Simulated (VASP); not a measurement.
# AsRu (Pm-3m) in VASP: further runs

The runs below take AsRu through single point, with PBE.

Everything below comes from runs of VASP 6.6.1. Logs are shortened: lines on timing, memory, paths and dates and some standing lists are left out, and cuts for length are marked.

### 1 The cell of the first run

The structure is cubic, space group Pm-3m (No. 221). The conventional cell has a = 3.211 Å, b = 3.211 Å, c = 3.211 Å, α = 90.00°, β = 90.00°, γ = 90.00°. Ru (site symmetry m-3m) has 8 As at 2.78 Å and 6 Ru at 3.21 Å within 3.7 Å. Within 3.7 Å of As (site symmetry m-3m) lie 8 Ru at 2.78 Å and 6 As at 3.21 Å.

### 2 Single point, PBE, collinear spin, antiferromagnetic start

INCAR

```
PREC     = Accurate       # precision mode
ENCUT    = 500            # plane-wave cutoff, eV
EDIFF    = 1E-6           # SCF threshold, eV
ISMEAR   = -1             # smearing method
SIGMA    = 0.05           # smearing width, eV
LREAL    = False          # projectors in reciprocal space
LASPH    = True           # aspherical terms in the spheres
NELM     = 200            # most SCF steps
ALGO     = Normal         # electronic algorithm
ISIF     = 2              # what is computed and relaxed
LWAVE    = False          # write WAVECAR
LCHARG   = False          # write CHGCAR
ISPIN    = 2              # spin polarisation
MAGMOM   = 2 -2 0 0       # initial moments
LORBIT   = 11             # projections on sites
LMAXMIX  = 4              # l up to which the mixer works
GGA      = PE             # functional
NBANDS   = 31             # bands
GGA_COMPAT= False
```

KPOINTS

```
Automatic mesh
0
Gamma
  4 4 2
```

POSCAR

```
AsRu
1.0
    3.2110000000      0.0000000000      0.0000000000
    0.0000000000      3.2110000000      0.0000000000
    0.0000000000      0.0000000000      6.4220000000
Ru As
2 2
Direct
    0.0000000000      0.0000000000      0.0000000000
    0.0000000000      0.0000000000      0.5000000000
    0.5000000000      0.5000000000      0.2500000000
    0.5000000000      0.5000000000      0.7500000000
```

Potentials or basis: VASP PAW PBE potentials, release 64 (Ru_pv, As).

The run is started by

```console
$ cat potpaw_PBE.64/Ru_pv/POTCAR potpaw_PBE.64/As/POTCAR > POTCAR
$ mpirun -np 1 vasp_std > vasp.out
```

OUTCAR:

```text
PREC = Accurate
   ENCUT = 500
   EDIFF = 1E-6
   ISMEAR = -1
   LREAL = False
   LASPH = True
   NELM = 200
   ISIF = 2
   ISPIN = 2
   LORBIT = 11
   GGA = PE

 ion  position               nearest neighbor table
   1  0.000  0.000  0.000-   3 2.78   4 2.78   3 2.78   4 2.78   3 2.78   4 2.78   3 2.78   4 2.78
                             2 3.21   2 3.21
   2  0.000  0.000  0.500-   3 2.78   4 2.78   3 2.78   4 2.78   3 2.78   4 2.78   3 2.78   4 2.78
                             1 3.21   1 3.21
   3  0.500  0.500  0.250-   1 2.78   2 2.78   1 2.78   2 2.78   1 2.78   2 2.78   1 2.78   2 2.78

   4  0.500  0.500  0.750-   1 2.78   2 2.78   1 2.78   2 2.78   1 2.78   2 2.78   1 2.78   2 2.78

  LATTYP: Found a simple tetragonal cell.
 ALAT       =     3.2110000000
 C/A-ratio  =     2.0000000000

  Lattice vectors:

 A1 = (   3.2110000000,   0.0000000000,   0.0000000000)
 A2 = (   0.0000000000,   3.2110000000,   0.0000000000)
 A3 = (   0.0000000000,   0.0000000000,   6.4220000000)

Analysis of symmetry for initial positions (statically):
=====================================================================
 Subroutine PRICEL returns following result:

  LATTYP: Found a simple cubic cell.
 ALAT       =     3.2110000000
[... 12 lines left out ...]
 Subroutine GETGRP returns: Found 16 space group operations
 (whereof 16 operations were pure point group operations)
 out of a pool of 16 trial point group operations.

The static configuration has the point symmetry D_4h.

Analysis of symmetry for dynamics (positions and initial velocities):
=====================================================================
 Subroutine PRICEL returns following result:

  LATTYP: Found a simple cubic cell.
 ALAT       =     3.2110000000
[... 12 lines left out ...]
 Subroutine GETGRP returns: Found 16 space group operations
 (whereof 16 operations were pure point group operations)
 out of a pool of 16 trial point group operations.

The dynamic configuration has the point symmetry D_4h.

Analysis of structural, dynamic, and magnetic symmetry:
=====================================================================
 Subroutine PRICEL returns following result:

  LATTYP: Found a simple cubic cell.
 ALAT       =     3.2110000000
[... 12 lines left out ...]
 Subroutine GETGRP returns: Found 16 space group operations
 (whereof 16 operations were pure point group operations)
 out of a pool of 16 trial point group operations.

The overall configuration has the point symmetry D_4h.

 Subroutine INISYM returns: Found 16 space group operations
 (whereof 16 operations are pure point group operations),
 and found     2 'primitive' translations

----------------------------------------------------------------------------------------

                                     Primitive cell

  volume of cell :      33.1071

  direct lattice vectors                    reciprocal lattice vectors
     3.211000000  0.000000000  0.000000000     0.311429461  0.000000000  0.000000000
     0.000000000  3.211000000  0.000000000     0.000000000  0.311429461  0.000000000
     0.000000000  0.000000000  3.211000000     0.000000000  0.000000000  0.311429461

  length of vectors
     3.211000000  3.211000000  3.211000000     0.311429461  0.311429461  0.311429461

  position of ions in fractional coordinates (direct lattice)
     0.000000000  0.000000000  0.000000000
     0.500000000  0.500000000  0.500000000

  ion indices of the primitive-cell ions
   primitive index   ion index
                 1           1
                 2           3

----------------------------------------------------------------------------------------

 KPOINTS: Automatic mesh

Automatic generation of k-mesh.
 Grid dimensions read from file:
 generate k-points for:    4    4    2

 Generating k-lattice:

  Cartesian coordinates                     Fractional coordinates (reciprocal lattice)
     0.077857365  0.000000000  0.000000000     0.250000000  0.000000000  0.000000000
     0.000000000  0.077857365  0.000000000     0.000000000  0.250000000  0.000000000
     0.000000000  0.000000000  0.077857365     0.000000000  0.000000000  0.500000000

  Length of vectors
     0.077857365  0.077857365  0.077857365

  Shift w.r.t. Gamma in fractional coordinates (k-lattice)
     0.000000000  0.000000000  0.000000000

 Subroutine IBZKPT returns following result:
 ===========================================

 Found     12 irreducible k-points:

 Following reciprocal coordinates:
            Coordinates               Weight
  0.000000  0.000000  0.000000      1.000000
  0.250000  0.000000  0.000000      4.000000
  0.500000  0.000000  0.000000      2.000000
  0.250000  0.250000  0.000000      4.000000
  0.500000  0.250000  0.000000      4.000000
  0.500000  0.500000  0.000000      1.000000
  0.000000  0.000000  0.500000      1.000000
  0.250000  0.000000  0.500000      4.000000
  0.500000  0.000000  0.500000      2.000000
  0.250000  0.250000  0.500000      4.000000
  0.500000  0.250000  0.500000      4.000000
  0.500000  0.500000  0.500000      1.000000
   k-points           NKPTS =     12   k-points in BZ     NKDIM =     12   number of bands    NBANDS=     31
   number of dos      NEDOS =    301   number of ions     NIONS =      4
   total plane-waves  NPLWV =  27648
   dimension x,y,z NGX =    24 NGY =   24 NGZ =   48
   dimension x,y,z NGXF=    48 NGYF=   48 NGZF=   96
   ions per type =               2   2
   NGX,Y,Z   is equivalent  to a cutoff of  12.43, 12.43, 12.43 a.u.
   NGXF,Y,Z  is equivalent  to a cutoff of  24.85, 24.85, 24.85 a.u.
 SYSTEM =  unknown system
   PREC   = accura    normal or accurate (medium, high low for compatibility)
   ISTART =      0    job   : 0-new  1-cont  2-samecut
   ICHARG =      2    charge: 1-file 2-atom 10-const
   ISPIN  =      2    spin polarized calculation?
   LNONCOLLINEAR =      F non collinear calculations
   LSORBIT =      F    spin-orbit coupling
   LASPH  =      T    aspherical Exc in radial PAW
   ENCUT  =  500.0 eV  36.75 Ry    6.06 a.u.   5.85  5.85 11.71*2*pi/ulx,y,z
   NELM   =    200;   NELMIN=  2; NELMDL= -5     # of ELM steps
   EDIFF  = 0.1E-05   stopping-criterion for ELM
   LREAL  =      F    real-space projection
   EDIFFG = 0.1E-04   stopping-criterion for IOM
   NSW    =      0    number of steps for IOM
   IBRION =     -1    ionic relax: 0-MD 1-quasi-New 2-CG
   NFREE  =      0    steps in history (QN), initial steepest desc. (CG)
   ISIF   =      2    stress and relaxation
   ISYM   =      2    0-nonsym 1-usesym 2-fastsym
   POTIM  = 0.5000    time-step for ionic-motion
   TEBEG  =    0.0;   TEEND  =   0.0 temperature during run
   PSTRESS=    0.0 pullay stress
   NELECT =      38.0000    total number of electrons
   NUPDOWN=      -1.0000    fix difference up-down
   EMIN   =  10.00;   EMAX   =-10.00  energy-range for DOS
   EFERMI =   0.00;   METHOD = LEGACY
   ISMEAR =    -1;   SIGMA  =   0.05  broadening in eV -4-tet -1-fermi 0-gaus
   EFERMI_NEDOS =   21; number of points for ismear=-14 and -15
   IALGO  =     38    algorithm
   IMIX   =      4    mixing-type and parameters
     AMIX     =   0.40;   BMIX     =  1.00
     AMIX_MAG =   1.60;   BMIX_MAG =  1.00
  volume/ion in A,a.u.               =      16.55       111.71
  Fermi-wavevector in a.u.,A,eV,Ry     =   1.360460  2.570896 25.182356  1.850851
  Thomas-Fermi vector in A             =   2.487120
   LORBIT       =     11    0 simple, 1 ext, 2 COOP (PROOUT), +10 PAW based schemes
   GGA     = PE    functional components
   LHFCALC =     F    Hartree Fock is set to
   AEXX    =    0.0000 exact exchange contribution
   IVDW    =     0    specifies the selected vdW correction
   LEPSILON=     F    determine dielectric tensor
   LRPA    =     F    only Hartree local field effects (RPA)
 spin polarized calculation
  energy-cutoff  :      500.00
  volume of cell :       66.21
 maximum number of plane-waves:      1712
 NGX is ok and might be reduce to    24
   NGX = 11   NGY = 11   NGZ = 23

 number of electron      38.0000015 magnetization      -0.0000000

 number of electron      38.0000015 magnetization       0.0000000

 Free energy of the ion-electron system (eV)
  ---------------------------------------------------
  ext. energy  EPLUGINS =         0.00000000
  ---------------------------------------------------
  free energy    TOTEN  =       -27.17739902 eV

  energy without entropy =      -27.12812650  energy(sigma->0) =      -27.15276276

 E-fermi :   8.9311     XC(G=0): -12.1371

 val. band max:        8.8728844368   @ k =   0.5000   0.5000   0.5000
 cond. band min:       9.0290762331   @ k =   0.2500   0.0000   0.5000
 fundamental gap:      0.1561917963
 Fermi energy:         8.9311284080

 spin component 1

 k-point     1 :       0.0000    0.0000    0.0000
  band No.  band energies     occupation
      1     -33.8109      1.00000
      2     -33.7188      1.00000
      3     -33.7188      1.00000
      4     -33.7186      1.00000
      5     -33.7103      1.00000
      6     -33.7103      1.00000
[... 397 lines left out ...]
     30      16.3699      0.00000
     31      20.2912      0.00000
 Fermi energy:         8.9311284080

 spin component 2

 k-point     1 :       0.0000    0.0000    0.0000
  band No.  band energies     occupation
      1     -33.8109      1.00000
      2     -33.7188      1.00000
      3     -33.7188      1.00000
      4     -33.7186      1.00000
      5     -33.7103      1.00000
      6     -33.7103      1.00000
[... 397 lines left out ...]
     30      16.3699      0.00000
     31      20.2925      0.00000

------------------------ aborting loop because EDIFF is reached ----------------------------------------

  FORCE on cell =-STRESS in cart. coord.  units (eV):
  Direction    XX          YY          ZZ          XY          YZ          ZX
  --------------------------------------------------------------------------------------
  -------------------------------------------------------------------------------------
  Total       -6.9379563     -6.9379563     -6.9301577      0.0000000      0.0000000      0.0000000
  in kB     -167.8770126   -167.8770126   -167.6883104      0.0000000      0.0000000      0.0000000
  external PRESSURE =    -167.8141119 kB  Pullay stress =       0.0000000 kB

 VOLUME and BASIS-vectors are now :
 -----------------------------------------------------------------------------
  energy-cutoff  :      500.00
  volume of cell :       66.21
      direct lattice vectors                 reciprocal lattice vectors
     3.211000000  0.000000000  0.000000000     0.311429461  0.000000000  0.000000000
     0.000000000  3.211000000  0.000000000     0.000000000  0.311429461  0.000000000
     0.000000000  0.000000000  6.422000000     0.000000000  0.000000000  0.155714731

 POSITION                                       TOTAL-FORCE (eV/Angst)
 -----------------------------------------------------------------------------------
      0.00000      0.00000      0.00000         0.000000      0.000000      0.000000
      0.00000      0.00000      3.21100         0.000000      0.000000     -0.000000
      1.60550      1.60550      1.60550        -0.000000     -0.000000      0.000000
      1.60550      1.60550      4.81650         0.000000      0.000000      0.000000
 -----------------------------------------------------------------------------------
    total drift:                                0.000000      0.000000      0.000000

  FREE ENERGIE OF THE ION-ELECTRON SYSTEM (eV)
  ---------------------------------------------------
  free  energy   TOTEN  =       -27.1773990205 eV

  energy  without entropy=      -27.1281265010  energy(sigma->0) =      -27.15276276

 total charge

# of ion       s       p       d       tot
------------------------------------------
    1        0.242   6.160   6.013  12.415
    2        0.242   6.160   6.013  12.415
    3        1.284   1.285   0.080   2.649
    4        1.284   1.285   0.080   2.649
--------------------------------------------------
tot          3.052  14.890  12.186  30.128

 magnetization (x)

# of ion       s       p       d       tot
------------------------------------------
    1       -0.000  -0.000  -0.001  -0.001
    2        0.000   0.000   0.001   0.001
    3        0.000   0.000   0.000   0.000
    4        0.000   0.000   0.000   0.000
--------------------------------------------------
tot          0.000   0.000   0.000   0.000
```

It took 51 s on 1 thread of Intel Xeon (Emerald Rapids), shared host; peak memory 0.2 GiB.

Results:

```yaml
Free_energy: -27.1774 eV
Pressure: -16.8 GPa
Band_gap_on_the_k_mesh: zero (filled and empty bands overlap)
Net_moment: 0.00 μB per cell
Valence_electrons_inside_the_program's_atomic_spheres: Ru 12.41; As 2.65
```

Caveat: the k points lie up to 0.49 Å⁻¹ apart, too coarse for converged energies and pressures of a metal.

### 3 Single point, PBE, collinear spin, ferromagnetic start

INCAR

```
  PREC = Accurate
  ENCUT = 500
  EDIFF = 1E-6
  ISMEAR = -1
  SIGMA = 0.05
  LREAL = False
  LASPH = True
  NELM = 200
  ALGO = Normal
  ISIF = 2
  LWAVE = False
  LCHARG = False
  ISPIN = 2
  MAGMOM = 2 2 0 0
  LORBIT = 11
  LMAXMIX = 4
  GGA = PE
  NBANDS = 31
  GGA_COMPAT = False
```

KPOINTS is that of step 2.

POSCAR is that of step 2.

Potentials or basis: VASP PAW PBE potentials, release 64 (Ru_pv, As).

The run is started by

```console
$ cat potpaw_PBE.64/Ru_pv/POTCAR potpaw_PBE.64/As/POTCAR > POTCAR
$ mpirun -np 1 vasp_std > vasp.out
```

OUTCAR:

```text
PREC = Accurate
   ENCUT = 500
   EDIFF = 1E-6
   ISMEAR = -1
   LREAL = False
   LASPH = True
   NELM = 200
   ISIF = 2
   ISPIN = 2
   LORBIT = 11
   GGA = PE

 ion  position               nearest neighbor table
   1  0.000  0.000  0.000-   3 2.78   4 2.78   3 2.78   4 2.78   3 2.78   4 2.78   3 2.78   4 2.78
                             2 3.21   2 3.21
   2  0.000  0.000  0.500-   3 2.78   4 2.78   3 2.78   4 2.78   3 2.78   4 2.78   3 2.78   4 2.78
                             1 3.21   1 3.21
   3  0.500  0.500  0.250-   1 2.78   2 2.78   1 2.78   2 2.78   1 2.78   2 2.78   1 2.78   2 2.78

[... 1063 lines left out ...]
     0.000000000  3.211000000  0.000000000     0.000000000  0.311429461  0.000000000
     0.000000000  0.000000000  6.422000000     0.000000000  0.000000000  0.155714731

 POSITION                                       TOTAL-FORCE (eV/Angst)
 -----------------------------------------------------------------------------------
      0.00000      0.00000      0.00000        -0.000000      0.000000     -0.000000
      0.00000      0.00000      3.21100        -0.000000      0.000000     -0.000000
      1.60550      1.60550      1.60550        -0.000000     -0.000000      0.000000
      1.60550      1.60550      4.81650         0.000000     -0.000000     -0.000000
 -----------------------------------------------------------------------------------
    total drift:                                0.000000      0.000000      0.000000

  FREE ENERGIE OF THE ION-ELECTRON SYSTEM (eV)
  ---------------------------------------------------
  free  energy   TOTEN  =       -27.1773976283 eV

  energy  without entropy=      -27.1281460046  energy(sigma->0) =      -27.15277182

 total charge

# of ion       s       p       d       tot
------------------------------------------
    1        0.242   6.160   6.013  12.414
    2        0.242   6.160   6.013  12.414
    3        1.284   1.285   0.080   2.649
    4        1.284   1.285   0.080   2.649
--------------------------------------------------
tot          3.052  14.890  12.186  30.128

 magnetization (x)

# of ion       s       p       d       tot
------------------------------------------
    1       -0.000  -0.000  -0.000  -0.000
    2       -0.000  -0.000  -0.000  -0.000
    3        0.000  -0.000  -0.000  -0.000
    4        0.000  -0.000  -0.000  -0.000
--------------------------------------------------
tot         -0.000  -0.000  -0.000  -0.000
```

OSZICAR:

```text
N       E                     dE             d eps       ncg     rms          rms(c)
DAV:   1     0.319500777530E+03    0.31950E+03   -0.20345E+04  1560   0.116E+03
DAV:   2    -0.166912586054E+02   -0.33619E+03   -0.32339E+03  1649   0.342E+02
DAV:   3    -0.274873112231E+02   -0.10796E+02   -0.10617E+02  1685   0.604E+01
DAV:   4    -0.275930324945E+02   -0.10572E+00   -0.10555E+00  1832   0.576E+00
DAV:   5    -0.275954457757E+02   -0.24133E-02   -0.24128E-02  1905   0.779E-01    0.143E+01
DAV:   6    -0.275061402049E+02    0.89306E-01   -0.54647E+00  1593   0.164E+01    0.642E+00
DAV:   7    -0.271531367826E+02    0.35300E+00   -0.10557E+00  1546   0.857E+00    0.378E+00
DAV:   8    -0.271659403707E+02   -0.12804E-01   -0.12337E-01  1719   0.196E+00    0.188E+00
DAV:   9    -0.271720525674E+02   -0.61122E-02   -0.17143E-02  1671   0.881E-01    0.108E+00
DAV:  10    -0.271770058836E+02   -0.49533E-02   -0.68068E-03  1670   0.521E-01    0.529E-01
DAV:  11    -0.271774389769E+02   -0.43309E-03   -0.19156E-03  1719   0.251E-01    0.125E-01
DAV:  12    -0.271774062792E+02    0.32698E-04   -0.17933E-04  1743   0.848E-02    0.444E-02
DAV:  13    -0.271774000609E+02    0.62182E-05   -0.38643E-05  1714   0.387E-02    0.206E-02
DAV:  14    -0.271773975048E+02    0.25561E-05   -0.35021E-06  1571   0.117E-02    0.663E-03
DAV:  15    -0.271773976283E+02   -0.12345E-06   -0.39229E-07  1052   0.416E-03
   1 F= -.27177398E+02 E0= -.27152772E+02  d E =-.492516E-01  mag=     0.0001
```

Wall time 40 s (1 thread of Intel Xeon 8481C, shared host); peak memory 0.2 GiB.

Results:

| Item | Value |
| --- | --- |
| Free energy | -27.1774 eV |
| Pressure | -16.8 GPa |
| Band gap on the k mesh | zero (filled and empty bands overlap) |
| Net moment | 0.00 μB per cell |
| Valence electrons inside the program's atomic spheres | Ru 12.41; As 2.65 |

Caveat: the k points lie up to 0.49 Å⁻¹ apart, too coarse for converged energies and pressures of a metal.

The gap in the log of VASP goes by the Fermi energy; the results here count the filled bands.